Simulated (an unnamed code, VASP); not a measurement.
## Cross-check of Cu between VASP and the unnamed code

Wanted: the spread between two codes on one cell, functional and k mesh. The cell is taken from a series of runs on this material, whose earlier steps may have relaxed, scaled, displaced or heated it; both programs get it as it stands.

Calculated with the unnamed code; plane waves, with VASP 6.6.1 beside it; PBEsol.

## (1) The structure

The cell holds 5 atoms: 5 Cu. Cell: a = 2.553 Å, b = 2.553 Å, c = 21.337 Å, α = 90.0°, β = 90.0°, γ = 120.0°. Vacuum lies along c.

## (2) VASP: single point, PBEsol

With cell and atoms fixed, the geometry can't cause a difference; cores, projectors, grids and the points listed under the comparison can.

Lines of VASP's logs that name or quote its potential files are left out.

The input, INCAR:

```
SYSTEM = Cu
PREC = Accurate
ENCUT = 520
EDIFF = 1E-06
NELM = 120
ISMEAR = 0
SIGMA = 0.1
LREAL = .FALSE.
ALGO = Normal
GGA = PS
NBANDS = 34
LASPH = .TRUE.
LORBIT = 11
LWAVE = .FALSE.
LCHARG = .FALSE.
ISIF = 2
LDIPOL = .TRUE.
IDIPOL = 3
DIPOL = 0.5 0.5 0.5
LVHAR = .TRUE.
GGA_COMPAT = .FALSE.
NELMDL = -8
KPAR = 2
```

The input, POSCAR:

```
Cu
1.0
    2.5526600000      0.0000000000      0.0000000000
   -1.2763300000      2.2106600000      0.0000000000
    0.0000000000      0.0000000000     21.3369400000
Cu
5
Direct
    0.9999993333      0.9999996667      0.3046360000
    0.3333326667      0.6666663333      0.4023180000
    0.6666660000      0.3333330000      0.5000000000
    0.9999993333      0.9999996667      0.5976820000
    0.3333326667      0.6666663333      0.6953640000
```

The input, KPOINTS:

```
Automatic mesh
0
Gamma
9 9 1
0 0 0
```

Potentials, in the order of the species: Cu (PBE family, release 64).

The run is started by

```sh
> mpirun -np 2 vasp_std
```

Numbers of over 12 decimals in the logs are rounded to 6 here.

The program printed:

```text
[banner, memory and clock lines left out]
running    2 mpi-ranks, on    1 nodes
 distrk:  each k-point on    1 cores,    2 groups
 distr:  one band on    1 cores,    1 groups

 POSCAR found type information on POSCAR Cu
 POSCAR found :  1 types and       5 ions
|                                                                             |
|               ----> ADVICE to this user running VASP <----                  |
|                                                                             |
|     You enforced a specific xc type in the INCAR file but a different       |
|     [... a line on the potential file left out ...]
|     I HOPE YOU KNOW WHAT YOU ARE DOING!                                     |
|                                                                             |

 LDA part: xc-table for (Slater+PW92), standard interpolation
 POSCAR, INCAR and KPOINTS ok, starting setup
 FFT: planning ... GRIDC
 FFT: planning ... GRID_SOFT
 FFT: planning ... GRID
 WAVECAR not read
 entering main loop
       N       E                     dE             d eps       ncg     rms          rms(c)
DAV:   1     0.465666564532E+03    0.46567E+03   -0.24569E+04   816   0.226E+03
DAV:   2     0.220194220457E+02   -0.44365E+03   -0.43188E+03   816   0.416E+02
DAV:   3    -0.238314031636E+02   -0.45851E+02   -0.43459E+02   838   0.188E+02
DAV:   4    -0.253468784071E+02   -0.15155E+01   -0.15083E+01   956   0.443E+01
DAV:   5    -0.253803854620E+02   -0.33507E-01   -0.33458E-01   948   0.532E+00
DAV:   6    -0.253819717005E+02   -0.15862E-02   -0.15859E-02   994   0.971E-01
DAV:   7    -0.253820638946E+02   -0.92194E-04   -0.92190E-04  1110   0.204E-01
DAV:   8    -0.253820662352E+02   -0.23406E-05   -0.23407E-05   910   0.271E-02    0.184E+01
DAV:   9    -0.228576859662E+02    0.25244E+01   -0.60284E+01   914   0.141E+02    0.104E+01
DAV:  10    -0.203907533168E+02    0.24669E+01   -0.11878E+01   958   0.631E+01    0.100E+00
DAV:  11    -0.204011974445E+02   -0.10444E-01   -0.70032E-01  1038   0.247E+01    0.148E+00
DAV:  12    -0.203765862432E+02    0.24611E-01   -0.13732E-01  1006   0.156E+01    0.930E-01
DAV:  13    -0.203618005457E+02    0.14786E-01   -0.45256E-02  1062   0.333E+00    0.183E-01
DAV:  14    -0.203615178663E+02    0.28268E-03   -0.56174E-03   980   0.294E+00    0.126E-01
[...]
DAV:  19    -0.203610310564E+02   -0.33500E-05   -0.11033E-04   942   0.207E-01    0.255E-02
DAV:  20    -0.203610460322E+02   -0.14976E-04   -0.31487E-05   938   0.109E-01    0.111E-02
DAV:  21    -0.203610959464E+02   -0.49914E-04   -0.38804E-05   926   0.143E-01    0.140E-02
DAV:  22    -0.203611367135E+02   -0.40767E-04   -0.10272E-05   996   0.904E-02    0.870E-03
DAV:  23    -0.203611560282E+02   -0.19315E-04   -0.10072E-05   908   0.987E-02    0.304E-03
DAV:  24    -0.203611634689E+02   -0.74407E-05   -0.22945E-06   708   0.237E-02    0.282E-03
DAV:  25    -0.203611647453E+02   -0.12764E-05   -0.70042E-07   548   0.158E-02    0.553E-04
DAV:  26    -0.203611656676E+02   -0.92231E-06   -0.18085E-07   536   0.318E-03
   1 F= -.20361166E+02 E0= -.20352043E+02  d E =-.182463E-01
```

From OUTCAR (step 2):

```text
ion  position               nearest neighbor table
   1  1.000  1.000  0.305-   2 2.55   2 2.55   2 2.55
   2  0.333  0.667  0.402-   1 2.55   3 2.55   3 2.55   1 2.55   3 2.55   1 2.55
   3  0.667  0.333  0.500-   4 2.55   2 2.55   2 2.55   4 2.55   4 2.55   2 2.55
   4  1.000  1.000  0.598-   5 2.55   3 2.55   5 2.55   3 2.55   3 2.55   5 2.55
   5  0.333  0.667  0.695-   4 2.55   4 2.55   4 2.55

  LATTYP: Found a hexagonal cell.
 ALAT       =     2.5526600000
 C/A-ratio  =     8.3587081711

 Subroutine GETGRP returns: Found 12 space group operations
 (whereof  6 operations were pure point group operations)

The static configuration has the point symmetry C_3v.
 The point group associated with its full space group is D_3d.

 Found     12 irreducible k-points:

   k-points           NKPTS =     12   k-points in BZ     NKDIM =     12   number of bands    NBANDS=     34

   dimension x,y,z NGX =    20 NGY =   20 NGZ =  160
   dimension x,y,z NGXF=    40 NGYF=   40 NGZF=  320

   ENCUT  =  520.0 eV  38.22 Ry    6.18 a.u.   4.75  4.75 39.67*2*pi/ulx,y,z

   NELECT =      55.0000    total number of electrons

 k-points in reciprocal lattice and weights: Automatic mesh
   0.00000000  0.00000000  0.00000000       0.012
   0.11111111 -0.00000000  0.00000000       0.074
   0.22222222 -0.00000000  0.00000000       0.074
   0.33333333  0.00000000  0.00000000       0.074
   0.44444444 -0.00000000  0.00000000       0.074
   0.11111111  0.11111111  0.00000000       0.074
   0.22222222  0.11111111  0.00000000       0.148
   0.33333333  0.11111111  0.00000000       0.148
   0.44444444  0.11111111  0.00000000       0.074
   0.22222222  0.22222222  0.00000000       0.074
   0.33333333  0.22222222  0.00000000       0.148
   0.33333333  0.33333333  0.00000000       0.025

 dipolmoment           0.000000      0.000000      0.000002 electrons x Angstroem

 average (electrostatic) potential at core
       1 -69.5406       2 -69.8429       3 -69.8955       4 -69.8429       5 -69.5406

 E-fermi :   1.1428

 k-point     1 :       0.0000    0.0000    0.0000
  band No.  band energies     occupation
    ...
     27      -0.5045      2.00000
     28      -0.4419      2.00000
     29      -0.4418      2.00000
     30       0.1856      2.00000
     31       0.8602      1.99994
     32       5.4381      0.00000
     33       6.1337      0.00000
     34       6.5342      0.00000

 k-point     2 :       0.1111   -0.0000    0.0000
  band No.  band energies     occupation
    ...
     26      -0.7711      2.00000
     27      -0.5079      2.00000
     28      -0.4388      2.00000
     29      -0.3402      2.00000
     30       0.8703      1.99988
     31       1.7605      0.00000
     32       5.7413      0.00000
     33       6.5015      0.00000
     34       6.8465      0.00000

 k-point     3 :       0.2222   -0.0000    0.0000
  band No.  band energies     occupation
    ...
     25      -0.7670      2.00000
     26      -0.5499      2.00000
     27      -0.5190      2.00000
     28      -0.4313      2.00000
     29       0.3715      2.00000
     30       2.0494      0.00000
     31       3.4957      0.00000
     32       6.6415      0.00000
     33       7.6033      0.00000
     34       7.8524      0.00000

  Total       -3.3103421     -3.3103169     -1.7026580      0.0000000      0.0000000      0.0000000
  in kB      -44.0490348    -44.0486997    -22.6564021      0.0000000      0.0000000      0.0000000
  external PRESSURE =     -36.9180455 kB  Pullay stress =       0.0000000 kB

  energy-cutoff  :      520.00
  volume of cell :      120.41
      direct lattice vectors                 reciprocal lattice vectors
     2.552660000  0.000000000  0.000000000     0.391748216  0.226176798  0.000000000
    -1.276330000  2.210660000  0.000000000     0.000000000  0.452353596  0.000000000
     0.000000000  0.000000000 21.336940000     0.000000000  0.000000000  0.046867077

 POSITION                                       TOTAL-FORCE (eV/Angst)
 -----------------------------------------------------------------------------------
      1.27633      2.21066      6.50000        -0.000000      0.000000      0.232417
     -0.00000      1.47377      8.58424        -0.000000      0.000000     -0.063584
      1.27633      0.73689     10.66847        -0.000000      0.000000      0.000000
      1.27633      2.21066     12.75270         0.000000      0.000000      0.063584
     -0.00000      1.47377     14.83694         0.000000     -0.000000     -0.232417
 -----------------------------------------------------------------------------------
    total drift:                                0.000793      0.000455      0.000558

  FREE ENERGIE OF THE ION-ELECTRON SYSTEM (eV)
  ---------------------------------------------------
  free  energy   TOTEN  =       -20.3611656676 eV

  energy  without entropy=      -20.3429193516  energy(sigma->0) =      -20.35204251

 vacuum level on the upper side and lower side of the slab         6.132         6.132

 total charge
# of ion       s       p       d       tot
------------------------------------------
    1        0.454   0.297   9.180   9.931
    2        0.451   0.382   9.173  10.005
    3        0.449   0.385   9.172  10.006
    4        0.451   0.382   9.173  10.005
    5        0.454   0.297   9.180   9.931
--------------------------------------------------
tot          2.260   1.741  45.879  49.880

[... 3 further parts left out ...]
```

The run ends at a pressure of -3.69 GPa, with forces up to 0.23 eV/Å.

## (3) the unnamed code: single point, PBEsol

The unnamed code runs on its PAW soft_1 files.

The same cell, functional, mesh and smearing now go to the unnamed code, which takes its cutoff from its data sets.

The input, input.yaml:

```yaml
crystal:
  lattice:
    - [2.55266, 0.0, 0.0]
    - [-1.27633, 2.21066, 0.0]
    - [0.0, 0.0, 21.33694]
  atoms:
    - { symbol: Cu, position: [0.0, 0.0, 0.304636] }
    - { symbol: Cu, position: [0.333333, 0.666667, 0.402318] }
    - { symbol: Cu, position: [0.666667, 0.333333, 0.5] }
    - { symbol: Cu, position: [0.0, 0.0, 0.597682] }
    - { symbol: Cu, position: [0.333333, 0.666667, 0.695364] }
  periodic: [true, true, false]
kpoints:
  mp_grid: { grid: [9, 9, 1] }
hamiltonian:
  xc: pbesol
  pseudopotentials: { kind: paw, paw: { folder: soft_1 }, xc_functional: pbe }
scf:
  occupations: { method: gaussian, width: 0.1 }
output:
  forces: true
  stress: true
  eigenvalues: true
```

The run is started by

```sh
> dft run input.yaml --threads 8 --pin off --max-ram 16384MiB --backend cpu --events-out ev --progress --plain --runs-dir out
```

The program printed:

```text
Warning: crystal.periodic: the lattice vector that does not repeat stood 0.000° off the slab's normal, 21.337 Å along it as the deck builds it. The run solves the slab on a vector along the normal, 40.474 Å long, with every atom where it was (on the deck's vector they left 13.00 Å outside them, and the widest stretch free of ions among them is 2.08 Å). A fractional position that the run reports is one of the run's ce [...]
[...]
Engine: dft, aarch64-unknown-linux-gnu
Pseudopotentials: kind: paw
Pseudopotential: Cu, paw, valence charge 19, recommended cutoff 420 eV (normal), soft_1/Cu.paw
Functional definition: PBEsol
  exchange = pbesol_x
  correlation = pbesol_c
Crystal: 5 atoms, lattice volume = 228.397 Å³
Basis set: ecut = 420 eV, 4557 PW (Γ), exchange–correlation on 36×36×576 points (8 copies of the dense FFT grid, shifted against one another)
Bands: 57, of which v1, the nominal top of the filled ones, is band 48 counted from 1 (47 counted from 0)
Symmetry: 12 space group operations
Space group: P-3m1 (ITA 164), of the structure as read, at distance tolerance 6.1e-5 Å
k-points: 12 of 81
Non-local potential: Cu, projectors of the file, l = 0: 3, l = 1: 2, l = 2: 3, l = 3: 1
PAW form: soft (Blöchl's): semilocal exchange-correlation on the pseudo side does not see the compensation charge
PAW frozen core: Cu, regenerated for the run's functional, and the local potential with it (the file was generated under x = pbe(κ = 0.804, μ = 0.219515), c = pbe(β = 0.066725))
PAW one-centre angular grid: Cu, 590 points (default); XC on 64 Gauss nodes
Initial density: superposition of atomic densities (neutral atoms: chi_scale 0, normalization atom)
Initial wavefunctions: pseudopotential atomic-orbital guess
Functional: x = pbesol(κ = 0.804, μ = 0.123457), c = pbesol(β = 0.046)
SCF iter   1: F=—  HF=-32947.703357 eV  |F-HF|=—  |Δ(HF+E_count)|=         —  Δρ=1.45e-1  dr2=2.89e1  ethr=3.10e-3  ⟨swp⟩=14.9  Hψ=4618  notcnv=0  defer=11
preconditioner: auto → LDOS  [metal: Δε(μ)=0.065 eV  Ē_g=7.641 eV  σ=0.100 eV  W_gap=0.35  n_scr=30 (ndim 8)  ℏωp=18.2 eV  f_vac=0.710  D(μ)=3.37/eV (n_scr^D=20)  β→1.0]
SCF iter   2: F=—  HF=-32975.482124 eV  |F-HF|=—  |Δ(HF+E_count)|=    2.78e1  Δρ=2.77e-1  dr2=9.64e1  ethr=3.10e-3  ⟨swp⟩=4.4  Hψ=2329  notcnv=0  defer=34  recentre
SCF iter   3: F=—  HF=-32943.073715 eV  |F-HF|=—  |Δ(HF+E_count)|=    3.24e1  Δρ=4.08e-2  dr2=3.10e0  ethr=3.10e-3  ⟨swp⟩=4.2  Hψ=2073  notcnv=0  defer=39
SCF iter   4: F=—  HF=-32942.745841 eV  |F-HF|=—  |Δ(HF+E_count)|=   3.28e-1  Δρ=1.17e-2  dr2=5.19e-1  ethr=3.10e-3  ⟨swp⟩=2.5  Hψ=1263  notcnv=0  defer=39
SCF iter   5: F=—  HF=-32942.691189 eV  |F-HF|=—  |Δ(HF+E_count)|=   5.47e-2  Δρ=9.66e-3  dr2=3.93e-1  ethr=5.47e-4  ⟨swp⟩=2.8  Hψ=1413  notcnv=0  defer=38
SCF iter   6: F=—  HF=-32942.678270 eV  |F-HF|=—  |Δ(HF+E_count)|=   1.29e-2  Δρ=4.77e-3  dr2=1.12e-1  ethr=4.14e-4  ⟨swp⟩=2.1  Hψ=873  notcnv=0  defer=38
SCF iter   7: F=—  HF=-32942.674050 eV  |F-HF|=—  |Δ(HF+E_count)|=   4.22e-3  Δρ=1.53e-3  dr2=1.46e-2  ethr=1.18e-4  ⟨swp⟩=1.9  Hψ=824  notcnv=0  defer=38
SCF iter   8: F=—  HF=-32942.676315 eV  |F-HF|=—  |Δ(HF+E_count)|=   2.27e-3  Δρ=1.49e-3  dr2=3.56e-3  ethr=1.54e-5  ⟨swp⟩=2.8  Hψ=1267  notcnv=0  defer=38
SCF iter   9: F=—  HF=-32942.676139 eV  |F-HF|=—  |Δ(HF+E_count)|=   1.76e-4  Δρ=4.09e-4  dr2=3.91e-4  ethr=3.74e-6  ⟨swp⟩=2.6  Hψ=1133  notcnv=0  defer=38
SCF iter  10: F=—  HF=-32942.676169 eV  |F-HF|=—  |Δ(HF+E_count)|=   2.94e-5  Δρ=2.58e-4  dr2=1.32e-4  ethr=4.12e-7  ⟨swp⟩=2.9  Hψ=1236  notcnv=0  defer=38
SCF iter  11: F=—  HF=-32942.676166 eV  |F-HF|=—  |Δ(HF+E_count)|=   3.10e-6  Δρ=9.81e-5  dr2=1.57e-5  ethr=1.39e-7  ⟨swp⟩=2.9  Hψ=1220  notcnv=0  defer=38
SCF iter  12: F=—  HF=-32942.676186 eV  |F-HF|=—  |Δ(HF+E_count)|=   2.03e-5  Δρ=9.05e-5  dr2=1.15e-5  ethr=1.65e-8  ⟨swp⟩=3.2  Hψ=1424  notcnv=0  defer=38
SCF iter  13: F=—  HF=-32942.676184 eV  |F-HF|=—  |Δ(HF+E_count)|=   2.35e-6  Δρ=3.72e-5  dr2=2.09e-6  ethr=1.21e-8  ⟨swp⟩=2.9  Hψ=1098  notcnv=0  defer=38
SCF iter  14: F=—  HF=-32942.676184 eV  |F-HF|=—  |Δ(HF+E_count)|=   5.36e-9  Δρ=7.68e-6  dr2=1.35e-7  ethr=2.20e-9  ⟨swp⟩=3.1  Hψ=1354  notcnv=0  defer=38
SCF iter  15: F=-32942.676184 eV  HF=-32942.676184 eV  |F-HF|=8.37e-9  |Δ(HF+E_count)|=   1.74e-7  Δρ=4.45e-6  dr2=4.29e-8  ethr=1.05e-10  ⟨swp⟩=17.0  Hψ=3690  notcnv=0
SCF 1 converged in 15 iterations: F = -32942.676184 eV  dr2 = 4.29e-8
  greatest PAW one-centre occupation: 1.000 electrons in one spin orbital (limit 2), on the Cu atom at site 4 (counted from 0), in its partial waves of l = 0
SCF converged after 15 iterations
Free energy (F): -32942.676184 eV
Harris-Foulkes:  -32942.676184 eV  (|F-HF|=8.37e-9)
Internal energy: -32942.657832 eV  (E = F + TS)
E sigma→0 (E₀):  -32942.667008 eV
Entropy (-TS):   -0.018351 eV (-3.670 meV/atom)
Fermi energy:    -5.008749 eV
--- Per-component energies (eV) ---
  E_band       = -3845.350519
  E_kinetic    = 1308.444722
  E_local      = -992043.318079  (includes V_loc(G=0)·N_el)
  E_nonlocal   = 4461.611381
  E_hartree    = 493287.598343
  E_xc         = -340.734230
  E_vxc        = -441.519129  (∫ρ·V_xc dr)
  E_paw        = -8897.061192  (= ΣΔE_a)
  E_vpaw       = -3705.745519  (= ΣTr[D̂ρ^β])
  E_aug_tail   = 0.004614  (compensation charges beyond the density's cutoff)
  E_ewald      = 469279.765595
  E_core_change = 1.031013  (= ΣΔE_core)
  E_smearing   = -0.018351  (= −TS)
  E_closure    = 0.000000  (closes the sum)
  Σ components = -32942.676184   (vs F -32942.676184, Δ=0.00e0)
--- Forces (eV/Å), atoms counted from 1 ---
  atom   1  Cu     0.00000000     0.00000000     0.26083118
  atom   2  Cu    -0.00000000    -0.00000000    -0.06358893
  atom   3  Cu     0.00000000    -0.00000000     0.00000000
  atom   4  Cu     0.00000000     0.00000000     0.06358893
  atom   5  Cu    -0.00000000    -0.00000000    -0.26083118
  max |Σ_I F_I| component: 5.55e-17 eV/Å
--- 2D stress c σ (N/m, compression-positive) ---
      -10.166953      -0.000000       0.000000
       -0.000000     -10.166953       0.000000
        0.000000       0.000000       0.000000
  P = ½ c Tr σ = -10.1670 N/m
--- Band table (eV; the first three rows and the last of 12) ---
  k-point 0: bands = [... 44 lower, -6.8948, -6.6209, -6.6209, -6.5566, -6.5566, -5.9769, -5.3174, -0.6235 (-0.6253°), ... 5 higher]
  k-point 1: bands = [... 44 lower, -6.8958, -6.8951, -6.6242, -6.5533, -6.4665, -5.2807, -4.4030, -0.3350 (-0.3362°), ... 5 higher]
  k-point 2: bands = [... 44 lower, -6.8846, -6.6748, -6.6352, -6.5453, -5.7653, -4.1049, -2.6632, 0.5337 (0.5334°), ... 5 higher]
  k-point 11: bands = [... 44 lower, -6.6259, -1.6756, -1.6756, -1.4645, -1.1671, -0.6252, -0.6252, 0.2970, ... 5 higher]
  ° read free of the cell's end (the report's vacuum.weakly_bound_levels)
```

Run time: 2.4 s. Hardware: 8 threads of Arm Neoverse V1, shared host; peak memory 0.86 GiB.

## (4) Differences

Known differences besides the potentials themselves: the unnamed code cuts the interaction across the vacuum, VASP repeats the sheet with a dipole correction (LDIPOL); the data sets hold 95 valence electrons in the unnamed code (on its PAW soft_1 files) and 55 in VASP; the cutoff is 420 eV in the unnamed code and 520 eV in VASP; the unnamed code makes its cores anew for this functional, VASP keeps those of its PBE data sets. Total energies have different zeros and are not compared.

Forces (eV/Å; atoms numbered as in POSCAR):

```
atom       unnamed x, y, z          VASP x, y, z
 Cu1   0.000, 0.000, 0.261   0.000, 0.000, 0.232
 Cu2  0.000, 0.000, -0.064  0.000, 0.000, -0.064
 Cu3   0.000, 0.000, 0.000   0.000, 0.000, 0.000
 Cu4   0.000, 0.000, 0.064   0.000, 0.000, 0.064
 Cu5  0.000, 0.000, -0.261  0.000, 0.000, -0.232
```

The forces differ by 10 meV/Å r.m.s., which is 11.8 % of the r.m.s. force of 0.088 eV/Å (both taken over all components). Where the cell holds vacuum, a pressure given here is an average over it and none of the material.

## (5) Summary of results

| Quantity | Value |
| --- | --- |
| r.m.s. force difference (single point, PBEsol) | 10 meV/Å |

What this shows: The r.m.s. force difference is 10 meV/Å (single point, PBEsol), within the 12 meV/Å picked in this series as the mark of a large difference. The data sets hold unlike numbers of valence electrons (95 in the unnamed code and 55 in VASP), so part of the differences may come from the potentials. How closely two codes agree says nothing of how well the functional describes the real material.

[Lines on the potential files, build, host, timing and source positions are cut from VASP's logs without a mark.]

[Logs are printed without paths, hosts, clocks, repeated set-up lines and the standing remarks that a program may print on its own settings, such as how far it seeks lower states.]

[Hosts, paths, dates, database ids (printed as entryN), source tags and the programs' standing remarks are cut or masked in the printed files.]

[VASP runs that did not converge can be left out without a line of their own.]
